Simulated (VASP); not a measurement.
**SmBe: structure and properties in VASP**

What structure does SmBe take at this level, and what are its properties? The steps: relaxing cell and atoms (vdW-DF), second relaxation, density, ELF and potential (vdW-DF), bands along the symmetry lines (vdW-DF), total and projected DOS (vdW-DF), independent-particle dielectric function (vdW-DF) and relaxing the atoms (vdW-DF), changed input. The cell is invented: it takes the structure of a Materials Project entry for HoCd (space group 221 there), with all of its atoms replaced by other elements, volume scaled by an estimate. It may not be a known or stable phase.

Method: vdW-DF, spin-polarised from a ferromagnetic start (one magnetic atom a cell); plane waves and PAW (Sm, Be), in the first sound run; inputs show where later runs differ, in VASP 6.6.1.

**1. The starting structure**

Before any relaxation, the start is as follows. Symmetry: Pm-3m, No. 221, cubic system. The conventional cell has a = 3.466 Å, b = 3.466 Å, c = 3.466 Å, α = 90.00°, β = 90.00°, γ = 90.00°. Nearest to Sm lie 8 Be at 3.00 Å. Be has 8 Sm at 3.00 Å nearest. It derives from HoCd. it takes the structure of a Materials Project entry for HoCd (space group 221 there), with all of its atoms replaced by other elements, volume scaled by an estimate. Farther neighbours are not listed.

Coordinates:

```xyz
2
Lattice="3.4656 0.0000 0.0000 0.0000 3.4656 0.0000 0.0000 0.0000 3.4656" Properties=species:S:1:pos:R:3 pbc="T T T"
Sm    1.7328    1.7328    1.7328
Be    0.0000    0.0000    0.0000
```

**2. Relaxing cell and atoms (vdW-DF)**

Properties are meant for the cell that this level of theory prefers, so cell and atoms are relaxed first (ISIF = 3) until forces and stress are small; EDIFFG sets the threshold. The first vdW-DF uses revPBE exchange and tends to overestimate distances. LUSE_VDW switches on a nonlocal correlation term for dispersion.

File INCAR:

```
SYSTEM = SmBe
PREC = Accurate
ENCUT = 450
EDIFF = 1E-06
NELM = 100
ISMEAR = 1
SIGMA = 0.2
LREAL = .FALSE.
ALGO = Normal
GGA = RE
AGGAC = 0
LUSE_VDW = .TRUE.
LASPH = .TRUE.
NBANDS = 16
ISPIN = 2
MAGMOM = 5 0
LMAXMIX = 6
LORBIT = 11
LWAVE = .FALSE.
LCHARG = .FALSE.
IBRION = 2
NSW = 60
ISIF = 3
EDIFFG = -0.01
```

File POSCAR:

```
SmBe
1.0
    3.4655750000      0.0000000000      0.0000000000
    0.0000000000      3.4655750000      0.0000000000
    0.0000000000      0.0000000000      3.4655750000
Sm Be
1 1
Direct
    0.5000000000      0.5000000000      0.5000000000
    0.0000000000      0.0000000000      0.0000000000
```

File KPOINTS:

```
Automatic mesh
0
Gamma
8 8 8
0 0 0
```

The projector-augmented-wave data sets are Sm and Be (PBE family, release 64).

Started as:

```bash
$ mpirun -np 1 vasp_std
```

The program printed:

```text
[banner, memory and clock lines left out]
running    1 mpi-ranks, on    1 nodes
 distrk:  each k-point on    1 cores,    1 groups
 distr:  one band on    1 cores,    1 groups

 POSCAR found type information on POSCAR SmBe
 POSCAR found :  2 types and       2 ions
|                                                                             |
|               ----> ADVICE to this user running VASP <----                  |
|                                                                             |
|     You have switched on vdW-DFT.                                           |
|     This routine was written and supplied by Jiri Klimes. We recommend      |
|     that you carefully read and cite the following publications:            |
|       J. Klimes, D.R. Bowler, A. Michelides                                 |
|          J. Phys.: Cond Matt. 22 022201 (2010)                              |
|       J. Klimes, D.R. Bowler, A. Michelides                                 |
|          Phys. Rev. B. 83, 195131 (2011)                                    |
|     and references therein.                                                 |
|                                                                             |

|                                                                             |
|               ----> ADVICE to this user running VASP <----                  |
|                                                                             |
|     You enforced a specific xc type in the INCAR file but a different       |
|     [... a line on the potential file left out ...]
|     I HOPE YOU KNOW WHAT YOU ARE DOING!                                     |
|                                                                             |

 LDA part: xc-table for (Slater+PW92), standard interpolation
 POSCAR, INCAR and KPOINTS ok, starting setup
 FFT: planning ... GRIDC
 FFT: planning ... GRID_SOFT
 FFT: planning ... GRID
 WAVECAR not read
 entering main loop
       N       E                     dE             d eps       ncg     rms          rms(c)
DAV:   1     0.104922833779E+03    0.10492E+03   -0.63369E+03  2616   0.397E+03
DAV:   2     0.854767915575E+01   -0.96375E+02   -0.89803E+02  2992   0.285E+02
DAV:   3    -0.441519830580E+01   -0.12963E+02   -0.12722E+02  3568   0.104E+02
DAV:   4    -0.569408668587E+01   -0.12789E+01   -0.11945E+01  4072   0.260E+01
DAV:   5    -0.582264443987E+01   -0.12856E+00   -0.12766E+00  3376   0.825E+00    0.343E+01
DAV:   6    -0.191069261624E+02   -0.13284E+02   -0.35805E+01  2696   0.187E+02    0.188E+02
DAV:   7    -0.128829419931E+02    0.62240E+01   -0.75290E+00  3744   0.329E+01    0.940E+01
DAV:   8    -0.920321967702E+01    0.36797E+01   -0.48619E+00  3008   0.583E+01    0.306E+01
DAV:   9    -0.797973241301E+01    0.12235E+01   -0.14882E+01  3432   0.680E+01    0.283E+01
DAV:  10    -0.725754104409E+01    0.72219E+00   -0.10732E+00  4112   0.211E+01    0.200E+01
DAV:  11    -0.759880546987E+01   -0.34126E+00   -0.89272E-01  3520   0.229E+01    0.147E+01
DAV:  12    -0.748361459642E+01    0.11519E+00   -0.23236E-01  4128   0.638E+00    0.131E+01
DAV:  13    -0.745131824650E+01    0.32296E-01   -0.11675E-01  3760   0.471E+00    0.114E+01
DAV:  14    -0.750011143446E+01   -0.48793E-01   -0.65285E-02  3424   0.467E+00    0.110E+01
DAV:  15    -0.747553722683E+01    0.24574E-01   -0.43246E-02  3608   0.306E+00    0.847E+00
DAV:  16    -0.748810705470E+01   -0.12570E-01   -0.29431E-02  3952   0.296E+00    0.548E+00
DAV:  17    -0.748945840142E+01   -0.13513E-02   -0.22100E-03  3024   0.249E-01    0.539E+00
DAV:  18    -0.749064627919E+01   -0.11879E-02   -0.35502E-04  4128   0.169E-01    0.503E+00
DAV:  19    -0.749692462553E+01   -0.62783E-02   -0.85445E-03  3672   0.113E+00    0.567E+00
DAV:  20    -0.749665681394E+01    0.26781E-03   -0.26126E-04  3048   0.107E-01    0.570E+00
DAV:  21    -0.750263726716E+01   -0.59805E-02   -0.45612E-03  3272   0.137E+00    0.549E+00
DAV:  22    -0.750885678587E+01   -0.62195E-02   -0.15856E-02  3560   0.102E+00    0.783E+00
DAV:  23    -0.750817419357E+01    0.68259E-03   -0.64290E-03  3400   0.689E-01    0.572E+00
DAV:  24    -0.750724750099E+01    0.92669E-03   -0.22867E-03  3848   0.336E-01    0.450E+00
DAV:  25    -0.750818528565E+01   -0.93778E-03   -0.14636E-03  3504   0.307E-01    0.520E+00
DAV:  26    -0.751268346277E+01   -0.44982E-02   -0.83549E-03  3696   0.696E-01    0.738E+00
DAV:  27    -0.752106357920E+01   -0.83801E-02   -0.97990E-03  3912   0.709E-01    0.984E+00
DAV:  28    -0.753494942033E+01   -0.13886E-01   -0.10527E-02  3904   0.819E-01    0.121E+01
DAV:  29    -0.755619864884E+01   -0.21249E-01   -0.12498E-02  3944   0.956E-01    0.136E+01
DAV:  30    -0.757014548046E+01   -0.13947E-01   -0.69764E-03  4088   0.982E-01    0.140E+01
DAV:  31    -0.753584245987E+01    0.34303E-01   -0.34363E-02  3624   0.142E+00    0.920E+00
DAV:  32    -0.752830001903E+01    0.75424E-02   -0.67540E-03  4272   0.879E-01    0.731E+00
DAV:  33    -0.751884873755E+01    0.94513E-02   -0.10811E-02  3840   0.783E-01    0.489E+00
DAV:  34    -0.751404089181E+01    0.48078E-02   -0.16978E-02  4032   0.167E+00    0.146E+00
DAV:  35    -0.751424909519E+01   -0.20820E-03   -0.38356E-03  3976   0.326E-01    0.299E-01
DAV:  36    -0.751438701831E+01   -0.13792E-03   -0.40743E-04  4144   0.267E-01    0.321E-01
DAV:  37    -0.751430241842E+01    0.84600E-04   -0.99152E-05  3704   0.826E-02    0.192E-01
DAV:  38    -0.751429552977E+01    0.68886E-05   -0.23175E-05  4064   0.418E-02    0.181E-01
DAV:  39    -0.751428643498E+01    0.90948E-05   -0.19473E-05  4080   0.627E-02    0.127E-01
DAV:  40    -0.751429040350E+01   -0.39685E-05   -0.13304E-06  2272   0.273E-02    0.146E-01
DAV:  41    -0.751428993199E+01    0.47150E-06   -0.78763E-07  1592   0.115E-02
   1 F= -.75142899E+01 E0= -.75043010E+01  d E =-.751429E+01  mag=     5.9420
 curvature:   0.00 expect dE= 0.000E+00 dE for cont linesearch  0.000E+00
 trial: gam= 0.00000 g(F)=  0.000E+00 g(S)=  0.898E-01 ort = 0.000E+00 (trialstep = 0.100E+01)
 search vector abs. value=  0.898E-01
 bond charge predicted
       N       E                     dE             d eps       ncg     rms          rms(c)
DAV:   1    -0.143312417329E+02   -0.68170E+01   -0.26402E+01  2744   0.107E+02    0.103E+02
DAV:   2    -0.359270530893E+02   -0.21596E+02   -0.26075E+02  3840   0.222E+02    0.138E+02
DAV:   3    -0.111432374157E+02    0.24784E+02   -0.17057E+02  3288   0.127E+02    0.403E+02
DAV:   4    -0.732673531714E+01    0.38165E+01   -0.26919E+01  4008   0.885E+01    0.463E+01
DAV:   5    -0.748889879014E+01   -0.16216E+00   -0.27597E+00  4128   0.121E+01    0.163E+01
DAV:   6    -0.754326728818E+01   -0.54368E-01   -0.51291E-01  4192   0.102E+01    0.700E+00
DAV:   7    -0.758412576790E+01   -0.40858E-01   -0.11633E-01  3608   0.876E+00    0.695E+00
DAV:   8    -0.757478197122E+01    0.93438E-02   -0.27599E-02  4192   0.113E+00    0.705E+00
DAV:   9    -0.755768864271E+01    0.17093E-01   -0.72890E-02  3800   0.348E+00    0.947E+00
DAV:  10    -0.755692449171E+01    0.76415E-03   -0.12403E-02  4016   0.187E+00    0.125E+01
DAV:  11    -0.755510158718E+01    0.18229E-02   -0.43818E-03  4128   0.624E-01    0.146E+01
DAV:  12    -0.755628230946E+01   -0.11807E-02   -0.25554E-03  3904   0.837E-01    0.202E+01
DAV:  13    -0.755575538633E+01    0.52692E-03   -0.59661E-04  4336   0.211E-01    0.258E+01
DAV:  14    -0.755611411383E+01   -0.35873E-03   -0.68763E-05  3752   0.109E-01    0.229E+01
DAV:  15    -0.755568795618E+01    0.42616E-03   -0.45915E-03  3408   0.133E+00    0.108E+01
DAV:  16    -0.755610225689E+01   -0.41430E-03   -0.52966E-04  4224   0.295E-01    0.245E+00
DAV:  17    -0.755598666551E+01    0.11559E-03   -0.41748E-04  4016   0.257E-01    0.170E-01
DAV:  18    -0.755601166925E+01   -0.25004E-04   -0.34492E-05  3672   0.529E-02    0.821E-02
DAV:  19    -0.755601508942E+01   -0.34202E-05   -0.30848E-06  2736   0.243E-02    0.260E-02
DAV:  20    -0.755601647281E+01   -0.13834E-05   -0.14454E-06  1632   0.249E-02    0.294E-02
DAV:  21    -0.755601612732E+01    0.34549E-06   -0.27537E-06  1448   0.296E-02
   2 F= -.75560161E+01 E0= -.75456316E+01  d E =-.417262E-01  mag=     5.9510
 trial-energy change:   -0.041726  1 .order   -0.046223   -0.089783   -0.002664
 step:   1.0452(harm=  1.0306)  dis= 0.00000  next Energy=    -7.556076 (dE=-0.418E-01)
 bond charge predicted
       N       E                     dE             d eps       ncg     rms          rms(c)
DAV:   1    -0.757894598699E+01   -0.22930E-01   -0.98965E-02  3096   0.464E+00    0.291E+00
DAV:   2    -0.809170479368E+01   -0.51276E+00   -0.32631E+00  3176   0.273E+01    0.160E+01
DAV:   3    -0.751792519730E+01    0.57378E+00   -0.87275E-01  3000   0.227E+01    0.809E-01
DAV:   4    -0.755454992428E+01   -0.36625E-01   -0.26992E-02  3600   0.122E+00    0.622E-01
DAV:   5    -0.755609112784E+01   -0.15412E-02   -0.31483E-03  3760   0.697E-01    0.362E-01
DAV:   6    -0.755613745650E+01   -0.46329E-04   -0.19880E-04  4104   0.196E-01    0.329E-01
DAV:   7    -0.755612337755E+01    0.14079E-04   -0.66640E-05  4048   0.948E-02    0.244E-01
DAV:   8    -0.755611933463E+01    0.40429E-05   -0.66688E-04  3712   0.302E-01    0.876E-02
DAV:   9    -0.755611413953E+01    0.51951E-05   -0.39243E-05  4120   0.850E-02    0.527E-02
DAV:  10    -0.755611255278E+01    0.15867E-05   -0.18258E-06  2824   0.865E-03    0.333E-02
DAV:  11    -0.755611110626E+01    0.14465E-05   -0.49540E-06  3392   0.229E-02    0.292E-02
DAV:  12    -0.755610903426E+01    0.20720E-05   -0.28667E-06  2176   0.316E-02    0.128E-02
DAV:  13    -0.755610833170E+01    0.70256E-06   -0.48756E-07  1360   0.113E-02
   3 F= -.75561083E+01 E0= -.75457112E+01  d E =-.418184E-01  mag=     5.9514
 curvature:  -0.40 expect dE=-0.181E-05 dE for cont linesearch -0.181E-05
 trial: gam= 0.00000 g(F)=  0.417E-66 g(S)=  0.455E-05 ort =-0.639E-03 (trialstep = 0.101E+01)
 search vector abs. value=  0.455E-05
 reached required accuracy - stopping structural energy minimisation
```

Run time: 6 min. Hardware: 1 MPI rank of AMD EPYC 7R43, shared host; peak memory 0.29 GiB.

Lines that name or quote the potential files are left out of all logs, and their timing lines are given in words.

Parts of OUTCAR (step 2):

```text
ion  position               nearest neighbor table
   1  0.500  0.500  0.500-
   2  0.000  0.000  0.000-

  LATTYP: Found a simple cubic cell.
 ALAT       =     3.4655750000

 Subroutine GETGRP returns: Found 48 space group operations
 (whereof 48 operations were pure point group operations)

The static configuration has the point symmetry O_h .

 Found     35 irreducible k-points:

   k-points           NKPTS =     35   k-points in BZ     NKDIM =     35   number of bands    NBANDS=     16

   dimension x,y,z NGX =    24 NGY =   24 NGZ =   24
   dimension x,y,z NGXF=    48 NGYF=   48 NGZF=   48

   ENCUT  =  450.0 eV  33.07 Ry    5.75 a.u.   5.99  5.99  5.99*2*pi/ulx,y,z

   NELECT =      18.0000    total number of electrons

 k-points in reciprocal lattice and weights: Automatic mesh
   0.00000000  0.00000000  0.00000000       0.002
   0.12500000  0.00000000  0.00000000       0.012
   0.25000000  0.00000000  0.00000000       0.012
   0.37500000  0.00000000  0.00000000       0.012
   0.50000000  0.00000000  0.00000000       0.006
   0.12500000  0.12500000  0.00000000       0.023
   0.25000000  0.12500000  0.00000000       0.047
   0.37500000  0.12500000  0.00000000       0.047
   0.50000000  0.12500000  0.00000000       0.023
[...]
0.50000000  0.50000000  0.37500000       0.012
   0.50000000  0.50000000  0.50000000       0.002

 average (electrostatic) potential at core
       1 -41.3885       2 -37.2703

 E-fermi :   3.1544

 spin component 1
 k-point     1 :       0.0000    0.0000    0.0000
  band No.  band energies     occupation
    ...
     10       3.0368      0.91455
     11       3.0368      0.91446
     12       3.0368      0.91446
     13       3.1309      0.59847
     14       3.1309      0.59847
     15       7.1500     -0.00000
     16       7.1500     -0.00000

 k-point     2 :       0.1250    0.0000    0.0000
  band No.  band energies     occupation
    ...
      9       2.6276      1.00062
     10       2.9723      1.01318
     11       3.0449      0.89502
     12       3.0449      0.89493
     13       3.1291      0.60605
     14       3.2870      0.05374
     15       6.4417     -0.00000
     16       6.4417     -0.00000

 k-point     3 :       0.2500    0.0000    0.0000
  band No.  band energies     occupation
    ...
      9       2.6638      1.00143
     10       2.8289      1.02180
     11       2.9276      1.03403
     12       3.0677      0.83130
     13       3.0678      0.83119
     14       3.5730     -0.00585
     15       5.4882     -0.00000
     16       5.4882     -0.00000

 k-point     4 :       0.3750    0.0000    0.0000
  band No.  band energies     occupation
    ...
      9       2.7115      1.00377
     10       2.7116      1.00377
     11       2.9080      1.03545
     12       3.1002      0.72012
     13       3.1003      0.71998
     14       3.8703     -0.00000
     15       4.7967     -0.00000
     16       4.7967     -0.00000

 k-point     5 :       0.5000    0.0000    0.0000
  band No.  band energies     occupation
    ...
      9       2.7360      1.00588
     10       2.7361      1.00588
     11       2.9025      1.03528
     12       3.1200      0.64293
     13       3.1201      0.64278
     14       4.0053     -0.00000
     15       4.5381     -0.00000
     16       4.5381     -0.00000

 k-point     6 :       0.1250    0.1250    0.0000
  band No.  band energies     occupation
    ...
      8       2.6056      1.00036
      9       2.6423      1.00088
     10       2.9425      1.03025
     11       2.9948      0.98945
     12       3.0534      0.87290
     13       3.2847      0.05816
     14       3.3281     -0.00560
     15       5.7294     -0.00000
     16       6.1941     -0.00000

Total vdW correction in eV:      2.7537194

  Total       -0.0079275     -0.0079275     -0.0079275      0.0000000      0.0000000     -0.0000000
  in kB       -0.2808250     -0.2808250     -0.2808250      0.0000000      0.0000000     -0.0000000
  external PRESSURE =      -0.2808250 kB  Pullay stress =       0.0000000 kB

  energy-cutoff  :      450.00
  volume of cell :       45.23
      direct lattice vectors                 reciprocal lattice vectors
     3.562898872  0.000000000 -0.000000000     0.280670329  0.000000000  0.000000000
    -0.000000000  3.562898872  0.000000000    -0.000000000  0.280670329 -0.000000000
    -0.000000000  0.000000000  3.562898872     0.000000000  0.000000000  0.280670329

 POSITION                                       TOTAL-FORCE (eV/Angst)
 -----------------------------------------------------------------------------------
      1.78145      1.78145      1.78145         0.000000      0.000000      0.000000
      0.00000      0.00000      0.00000        -0.000000      0.000000      0.000000
 -----------------------------------------------------------------------------------
    total drift:                                0.000000     -0.000000     -0.000000

  FREE ENERGIE OF THE ION-ELECTRON SYSTEM (eV)
  ---------------------------------------------------
  free  energy   TOTEN  =        -7.5561083317 eV

  energy  without entropy=       -7.5249170164  energy(sigma->0) =       -7.54571123

Total vdW correction in eV:      2.7537474

 reached required accuracy - stopping structural energy minimisation

 total charge
# of ion       s       p       d       f       tot
--------------------------------------------------
    1        2.058   5.640   0.451   5.480  13.629
    2        0.479   0.398   0.000   0.000   0.876
--------------------------------------------------
tot          2.537   6.038   0.451   5.480  14.505

 magnetization (x)
# of ion       s       p       d       f       tot
--------------------------------------------------
    1       -0.014  -0.086   0.099   5.451   5.450
    2       -0.009   0.032   0.000   0.000   0.023
--------------------------------------------------
tot         -0.023  -0.054   0.099   5.451   5.473

[... 6 further parts left out ...]
```

The cell holds one magnetic atom, so no antiferromagnetic order fits into it. The k-mesh is coarse for a metal. Without U or exact exchange the f electrons of Sm come out too delocalised, which can shrink the cell and pin f bands at the Fermi level. The PAW data sets were made with PBE, which is usual practice but a small mismatch for other functionals. After so large a change of volume the plane waves of the start cell no longer fit, so the final stress carries a basis-set error. The run keeps the 48 symmetry operations of its start, so it cannot find a distortion of lower symmetry.

Relaxation path:

```tsv
step	energy less that of the first step (eV)	largest force (eV/Å)	pressure (GPa)	volume (Å³)
1	0.0000	0.0000	4.29	41.62
2	-0.0417	0.0000	0.12	45.07
3	-0.0418	0.0000	-0.03	45.23
```

```tsv
conventional cell, symmetrised	before	after	change
a (Å)	3.466	3.563	+2.8 %
b (Å)	3.466	3.563	+2.8 %
c (Å)	3.466	3.563	+2.8 %
volume (Å³/atom)	20.81	22.61	+8.7 %
```

Final coordinates:

```cif
data_structure
_symmetry_space_group_name_H-M 'P 1'
_symmetry_Int_Tables_number 1
_cell_length_a 3.5629
_cell_length_b 3.5629
_cell_length_c 3.5629
_cell_angle_alpha 90.000
_cell_angle_beta 90.000
_cell_angle_gamma 90.000
_cell_volume 45.23
loop_
_atom_site_label
_atom_site_type_symbol
_atom_site_fract_x
_atom_site_fract_y
_atom_site_fract_z
_atom_site_occupancy
Sm1 Sm 0.50000 0.50000 0.50000 1
Be2 Be 0.00000 0.00000 0.00000 1
```

This step gave:

```
electrons                                         : 18
bands                                             : 16
irreducible k-points                              : 35
symmetry operations                               : 48
free energy (TOTEN)                               : -7.556 eV
energy at zero smearing                           : -7.546 eV
Fermi energy                                      : 3.154 eV
pressure                                          : -0.02808 GPa
moment of the cell, from the last line of the log : 5.951 μB
metallic                                          : yes
SCF cycles over all ionic steps                   : 75
```

Spin moment in the PAW sphere by atom:

```tsv
atom	spin moment in the PAW sphere (μB)
Sm1	5.45
Be2	0.02
```

It ends with forces that vanish by symmetry and a pressure of -0.03 GPa.

(Part 1 of 4 ends here.)

[Lines on the potential files, build, host, timing and source positions are cut from VASP's logs without a mark.]

[Logs are printed without paths, hosts, clocks, repeated set-up lines and the standing remarks that a program may print on its own settings, such as how far it seeks lower states.]

[Hosts, paths, dates, database ids (printed as entryN), source tags and the programs' standing remarks are cut or masked in the printed files.]

[A measured line is paired with the nearest computed mode of its activity, which favours agreement.]

[In band tables of VASP the shares of atoms and orbitals are scaled to a sum of 1 inside the atoms' spheres.]
